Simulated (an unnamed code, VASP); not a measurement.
# Cross-check of Si2SnH2S (H-SiSi-H chair under honeycomb SnS, AC) between VASP and the unnamed code

One calculation is typed for both programs; each brings its own data sets. How far apart do they land? Of the first pair: The structure shown is the start of the unnamed-code relaxation below; VASP solves that cell, so the two are compared at the walk's first step.

Main program and level: unnamed code; plane waves, with VASP 6.6.1 beside it; PBE with D4.

## 1. The structure

The cell holds 6 atoms: 2 H, 2 Si, 1 S and 1 Sn. Cell: a = 3.707 Å, b = 3.706 Å, c = 46.390 Å, α = 90.0°, β = 90.0°, γ = 120.0°. Vacuum lies along c.

## 2. The unnamed code: relaxation, PBE with D4

The unnamed code runs on its default PAW (the set named soft_2) files.

The two programs are compared at the cell with which this relaxation starts, whose forces are those of its first step.

Contents of input.yaml:

```yaml
crystal:
  lattice:
    - [3.7065, 0.0, 0.0]
    - [-1.85325, 3.2099231591, 0.0]
    - [0.0, 0.0, 46.3900000022]
  atoms:
    - { symbol: H, position: [0.6666666667, 0.3333333333, 0.4171157577] }
    - { symbol: Si, position: [0.6666666667, 0.3333333333, 0.447725803] }
    - { symbol: Si, position: [0.3333333333, 0.6666666667, 0.4636775167] }
    - { symbol: H, position: [0.3333333333, 0.6666666667, 0.494287562] }
    - { symbol: S, position: [0.3333333333, 0.6666666667, 0.5514119422] }
    - { symbol: Sn, position: [0.0, 0.0, 0.5828842423] }
  periodic: [true, true, false]
kpoints:
  mp_grid: { grid: [12, 12, 1] }
hamiltonian:
  xc: pbe
  dispersion: d4
scf:
  occupations: { method: fermi_dirac, width: 0.05 }
  convergence: { dr2_threshold: 1.0e-09 }
relax:
  f_tol: 0.004
  max_steps: 90
  cell: {}
output:
  write_potential: true
  write_density: true
  volumetric_format: npy
```

On the command line:

```bash
> dft run input.yaml --threads 2 --pin off --max-ram 3072MiB --backend cpu --events-out ev --progress --plain --runs-dir out
```

Numbers of over 12 decimals in the logs are rounded to 6 here.

Log:

```text
Warning: relax.cell: scf.convergence.dr2_threshold = 1e-9 eV is looser than the 1.91732433533e-10 eV advised for a relaxation that steers and ends on the stress (1e-10 eV for each atom of the cell: 6, times the square of relax.cell.stress_2d_tol = 0.05 N/m over 17.7 Å (the atoms' height at the walk's start and 5 Å past either face), 2.826e-2 GPa, over a crystal's default 0.05). What an SCF threshold leaves in a stress goes as its square root, and in the free energy as the threshold itself, and one threshold admits the most on a small cell: [figures from the program's tests cut] Set scf.convergence.dr2_threshold to 1.91732433533e-10 eV or tighter. [rest of the remark cut]
Engine: dft, aarch64-unknown-linux-gnu
Pseudopotentials: kind: paw
Pseudopotential: H, paw, valence charge 1, recommended cutoff 420 eV (normal), H.paw
Pseudopotential: Si, paw, valence charge 4, recommended cutoff 420 eV (normal), Si.paw
Pseudopotential: S, paw, valence charge 6, recommended cutoff 420 eV (normal), S.paw
Pseudopotential: Sn, paw, valence charge 14, recommended cutoff 420 eV (normal), Sn.paw
Functional definition: PBE
  parameter kappa = 0.804
  parameter beta = 0.066725
  exchange = pbe_x(kappa = kappa, mu = beta*pi^2/3)
  correlation = pbe_c(beta = beta)
Crystal: 6 atoms, lattice volume = 551.929 Å³
Basis set: ecut = 420 eV, 10859 PW (Γ), exchange–correlation on 50×50×640 points (8 copies of the dense FFT grid, shifted against one another)
Bands: 21, of which v1, the nominal top of the filled ones, is band 15 counted from 1 (14 counted from 0)
Symmetry: 6 space group operations
Space group: P3m1 (ITA 156), of the structure as read, at distance tolerance 8.2e-5 Å
k-points: 19 of 144 (time reversal used)
Non-local potential: H, projectors of the file, l = 0: 2, l = 1: 1
Non-local potential: Si, projectors of the file, l = 0: 2, l = 1: 2, l = 2: 2
Non-local potential: S, projectors of the file, l = 0: 2, l = 1: 2, l = 2: 2
Non-local potential: Sn, projectors of the file, l = 0: 2, l = 1: 2, l = 2: 2, l = 3: 2
PAW form: soft (Blöchl's): semilocal exchange-correlation on the pseudo side does not see the compensation charge
PAW one-centre angular grid: H, 110 points (default); XC on 64 Gauss nodes
PAW one-centre angular grid: Si, 110 points (default); XC on 64 Gauss nodes
PAW one-centre angular grid: S, 110 points (default); XC on 64 Gauss nodes
PAW one-centre angular grid: Sn, 590 points (default); XC on 64 Gauss nodes
Initial density: superposition of atomic densities (neutral atoms: chi_scale 0, normalization atom), corrected by the library's trained network
Initial wavefunctions: pseudopotential atomic-orbital guess
Functional: x = pbe(κ = 0.804, μ = 0.219515), c = pbe(β = 0.066725)
SCF iter   1: F=—  HF=-8230.822380 eV  |F-HF|=—  |Δ(HF+E_count)|=         —  Δρ=1.27e-3  dr2=6.21e-2  ethr=1.77e-3  ⟨swp⟩=14.1  Hψ=3720  notcnv=0
preconditioner: auto → Resta (q_TF=auto, 1.679 Å⁻¹)  ε∞=1.6  [insulator: Δε(μ)=1.282 eV  Ē_g=8.805 eV  σ=0.050 eV  W_gap=1.00  n_scr=24 (ndim 8)  ℏωp=7.1 eV  f_vac=0.756  D(μ)=0.00/eV (n_scr^D=0)  ε∞_Penn≈1.6  vacuum switching on, ρ_ref=5.6e-3 e/Å³]
SCF iter   2: F=—  HF=-8230.809469 eV  |F-HF|=—  |Δ(HF+E_count)|=   1.29e-2  Δρ=1.09e-3  dr2=2.74e-2  ethr=2.07e-4  ⟨swp⟩=4.9  Hψ=982  notcnv=0  defer=21
SCF iter   3: F=—  HF=-8230.805943 eV  |F-HF|=—  |Δ(HF+E_count)|=   3.53e-3  Δρ=5.40e-4  dr2=7.03e-3  ethr=9.14e-5  ⟨swp⟩=3.4  Hψ=656  notcnv=0  defer=21
SCF iter   4: F=—  HF=-8230.805331 eV  |F-HF|=—  |Δ(HF+E_count)|=   6.12e-4  Δρ=2.57e-4  dr2=2.07e-3  ethr=2.34e-5  ⟨swp⟩=2.5  Hψ=590  notcnv=0  defer=21
SCF iter   5: F=—  HF=-8230.805161 eV  |F-HF|=—  |Δ(HF+E_count)|=   1.70e-4  Δρ=1.24e-4  dr2=9.28e-5  ethr=6.90e-6  ⟨swp⟩=2.7  Hψ=619  notcnv=0  defer=22
SCF iter   6: F=—  HF=-8230.805089 eV  |F-HF|=—  |Δ(HF+E_count)|=   7.23e-5  Δρ=5.34e-5  dr2=1.43e-5  ethr=3.09e-7  ⟨swp⟩=3.1  Hψ=730  notcnv=0  defer=22
SCF iter   7: F=—  HF=-8230.805104 eV  |F-HF|=—  |Δ(HF+E_count)|=   1.52e-5  Δρ=1.15e-5  dr2=7.63e-7  ethr=4.78e-8  ⟨swp⟩=2.7  Hψ=740  notcnv=0  defer=21
SCF iter   8: F=—  HF=-8230.805131 eV  |F-HF|=—  |Δ(HF+E_count)|=   2.74e-5  Δρ=2.88e-6  dr2=5.04e-8  ethr=2.54e-9  ⟨swp⟩=2.6  Hψ=708  notcnv=0  defer=21
SCF iter   9: F=—  HF=-8230.805131 eV  |F-HF|=—  |Δ(HF+E_count)|=   2.22e-8  Δρ=7.56e-7  dr2=2.71e-9  ethr=1.68e-10  ⟨swp⟩=3.0  Hψ=750  notcnv=0  defer=21
[...]
SCF iter   2: F=—  HF=-8231.053271 eV  |F-HF|=—  |Δ(HF+E_count)|=   2.88e-5  Δρ=3.87e-5  dr2=8.11e-6  ethr=1.04e-7  ⟨swp⟩=1.9  Hψ=459  notcnv=0
[...]
SCF iter   4: F=—  HF=-8231.053271 eV  |F-HF|=—  |Δ(HF+E_count)|=   1.53e-6  Δρ=5.36e-6  dr2=1.14e-6  ethr=1.34e-8  ⟨swp⟩=2.8  Hψ=606  notcnv=0
SCF iter   5: F=—  HF=-8231.053295 eV  |F-HF|=—  |Δ(HF+E_count)|=   2.34e-5  Δρ=2.20e-6  dr2=1.03e-7  ethr=3.81e-9  ⟨swp⟩=2.1  Hψ=470  notcnv=0
SCF iter   6: F=—  HF=-8231.053295 eV  |F-HF|=—  |Δ(HF+E_count)|=  3.86e-10  Δρ=8.30e-7  dr2=1.10e-8  ethr=3.44e-10  ⟨swp⟩=2.4  Hψ=541  notcnv=0
SCF iter   7: F=-8231.053295 eV  HF=-8231.053295 eV  |F-HF|=3.13e-10  |Δ(HF+E_count)|=   2.38e-9  Δρ=2.28e-7  dr2=5.85e-10  ethr=3.33e-12  ⟨swp⟩=8.9  Hψ=3015  notcnv=0
SCF 9 converged in 7 iterations: F = -8231.053295 eV  dr2 = 5.85e-10
relax step   9: F+E_penalty+E_count = -8231.05329473 eV  Δ(F+E_penalty+E_count) = -2.838e-6 eV  max|allowed force component| = 4.152e-4 eV/Å  Δτ_max = 0.0030 Å  P = +0.023 N/m  Ω = 584.357 Å³  fix = [c, alpha, beta]  reactions: c +0.000 N/m  (7 SCF iters, accepted)
iter 1 solved again at ethr=2.08e-6 eV; its pass at ethr=3.10e-3 eV (dr2=6.25e-4 eV) is discarded
SCF iter   1: F=—  HF=-8231.053297 eV  |F-HF|=—  |Δ(HF+E_count)|=         —  Δρ=2.41e-6  dr2=2.06e-8  ethr=2.08e-6  ⟨swp⟩=4.4  Hψ=4856  notcnv=0
eigensolver tolerance schedule: the retry pair's looser diagonalisation over-reported the residual by 30379.13 of it (diagonalisation noise at an unbounded share of the residual, at the tolerance the schedule requests for it); recorded, not acted on — ethr = c·dr2/N_el stays at c = 1.0e-1
preconditioner: auto → Resta (q_TF=auto, 1.663 Å⁻¹)  ε∞=1.7  [insulator: Δε(μ)=0.618 eV  Ē_g=8.172 eV  σ=0.050 eV  W_gap=0.99  n_scr=24 (ndim 8)  ℏωp=6.7 eV  f_vac=0.748  D(μ)=0.00/eV (n_scr^D=0)  ε∞_Penn≈1.7  vacuum switching on, ρ_ref=4.8e-3 e/Å³]
SCF iter   2: F=—  HF=-8231.053295 eV  |F-HF|=—  |Δ(HF+E_count)|=   2.60e-6  Δρ=1.37e-6  dr2=1.29e-8  ethr=6.85e-11  ⟨swp⟩=6.3  Hψ=1517  notcnv=0
SCF iter   3: F=—  HF=-8231.053295 eV  |F-HF|=—  |Δ(HF+E_count)|=   2.05e-9  Δρ=8.72e-7  dr2=3.15e-9  ethr=4.30e-11  ⟨swp⟩=1.8  Hψ=414  notcnv=0
SCF iter   4: F=—  HF=-8231.053295 eV  |F-HF|=—  |Δ(HF+E_count)|=  1.93e-10  Δρ=6.90e-7  dr2=1.85e-9  ethr=1.05e-11  ⟨swp⟩=1.7  Hψ=446  notcnv=0
SCF iter   5: F=-8231.053295 eV  HF=-8231.053295 eV  |F-HF|=1.46e-11  |Δ(HF+E_count)|=  2.36e-10  Δρ=3.62e-7  dr2=4.96e-10  ethr=3.33e-12  ⟨swp⟩=12.7  Hψ=3322  notcnv=0
SCF 10 converged in 5 iterations: F = -8231.053295 eV  dr2 = 4.96e-10
relax step  10: F+E_penalty+E_count = -8231.05329473 eV  Δ(F+E_penalty+E_count) = -3.565e-10 eV  max|allowed force component| = 4.105e-4 eV/Å  Δτ_max = 0.0000 Å  P = +0.023 N/m  Ω = 584.357 Å³  fix = [c, alpha, beta]  reactions: c +0.000 N/m  stress off target by 2.30e-2 N/m on what of the cell is left free  SCF on the basis re-selected at this cell (its energy is not comparable with the rows above)  (5 SCF iters)
basis re-selected at this cell: Δ(F+E_penalty+E_count) = -3.565e-10 eV, ΔP = +0.000 N/m vs the last step (what re-selecting the basis moved, of the pressure what is left beyond the Pulay correction that the steps carried, after the strain that the cell walked since its last selection, with what the two solves' SCF thresholds leave and, on support functions, any second-order correction that the steps lacked; it is no  [...]
WARN: The output density's exchange-correlation potential varies sharply where the density is thin. Do not read a vacuum level from v_tot or v_xc, or from such a field of the output density. On a cell that repeats whose density bears no net charge and no dipole along the vacuum's axis use v_es (v_loc + v_h of the components); under efield.dipole_correction with no amplitude use v_es + v_field, which holds any externa [...]
SCF converged after 5 iterations
Free energy (F): -8231.053295 eV
Harris-Foulkes:  -8231.053295 eV  (|F-HF|=1.46e-11)
Internal energy: -8231.053199 eV  (E = F + TS)
E sigma→0 (E₀):  -8231.053247 eV
Entropy (-TS):   -0.000095 eV (-0.016 meV/atom)
Fermi energy:    -4.108677 eV
--- Per-component energies (eV) ---
  E_band       = -458.601800
  E_kinetic    = 398.599854
  E_local      = -56000.202723  (includes V_loc(G=0)·N_el)
  E_nonlocal   = 51.734533
  E_hartree    = 27876.738667
  E_xc         = -606.842344
  E_vxc        = -298.115503  (∫ρ·V_xc dr)
  E_paw        = -5761.899891  (= ΣΔE_a)
  E_vpaw       = -364.091982  (= ΣTr[D̂ρ^β])
  E_aug_tail   = -0.002404  (compensation charges beyond the density's cutoff)
  E_ewald      = 25811.738906
  E_disp       = -0.917799  (pairwise vdW)
  E_smearing   = -0.000095  (= −TS)
  E_closure    = 0.000000  (closes the sum)
  Σ components = -8231.053295   (vs F -8231.053295, Δ=0.00e0)
--- Forces (eV/Å), atoms counted from 1 ---
  atom   1  H      0.00000000    -0.00000000     0.00035168
  atom   2  Si     0.00000000     0.00000000     0.00005209
  atom   3  Si     0.00000000    -0.00000000     0.00001899
  atom   4  H      0.00000000     0.00000000    -0.00038637
  atom   5  S      0.00000000    -0.00000000     0.00038519
  atom   6  Sn     0.00000000    -0.00000000    -0.00040827
  max |Σ_I F_I| component: 1.33e-5 eV/Å
--- 2D stress c σ (N/m, compression-positive) ---
        0.023041       0.000000      -0.000000
       -0.000000       0.023041      -0.000000
       -0.000000      -0.000000       0.000000
  P = ½ c Tr σ = 0.0230 N/m
--- Band table (eV; the first three rows and the last of 19) ---
  k-point 0: bands = [... 11 lower, -6.7196, -6.1198, -4.3841, -4.3841, -3.5666, -1.9062, -0.9186, -0.8997, ... 2 higher]
  k-point 1: bands = [... 11 lower, -6.8015, -6.0779, -5.0194, -4.5470, -3.2524, -1.5178, -1.2384, -0.8335, ... 2 higher]
  k-point 2: bands = [... 11 lower, -7.0106, -6.1781, -5.9942, -4.9130, -2.8907, -1.7045, -1.5025, -0.7075, ... 2 higher]
  k-point 18: bands = [... 11 lower, -7.9359, -7.5470, -7.4028, -6.4806, -3.5115, -1.8818, -0.7028, -0.4761, ... 2 higher]
  the weakly bound empty levels are not read free of the cell's end (no_gap_told)
--- Relaxed structure (8 steps of the walk, 8 accepted, 2 SCFs on fresh bases) ---
  F+E_penalty+E_count = -8231.05329473 eV   max|allowed force component| = 4.105e-4 eV/Å   (the final SCF, on the basis selected at the relaxed cell)
  cell:  # Å, volume = 584.3568 Å³
    - [3.813832, 0, 0]
    - [-1.906916, 3.302875, 0]
    - [0, 0, 46.3900000022]
  atoms:
    - { symbol: H, position: [0.666667, 0.333333, 0.413024] }
    - { symbol: Si, position: [0.666667, 0.333333, 0.445367] }
    - { symbol: Si, position: [0.333333, 0.666667, 0.461519] }
    - { symbol: H, position: [0.333333, 0.666667, 0.493850] }
    - { symbol: S, position: [0.333333, 0.666667, 0.556264] }
    - { symbol: Sn, position: [-1.1773024855499768e-17, -3.392348130790114e-17, 0.587079] }
```

Run time: 2.1 min. Hardware: 2 threads of Arm Neoverse V1, shared host; peak memory 0.8 GiB.

[end of part 1 of 2]

[Lines on the potential files, build, host, timing and source positions are cut from VASP's logs without a mark.]

[Logs are printed without paths, hosts, clocks, repeated set-up lines and the standing remarks that a program may print on its own settings, such as how far it seeks lower states.]

[Hosts, paths, dates, database ids (printed as entryN), source tags and the programs' standing remarks are cut or masked in the printed files.]

[VASP runs that did not converge can be left out without a line of their own.]
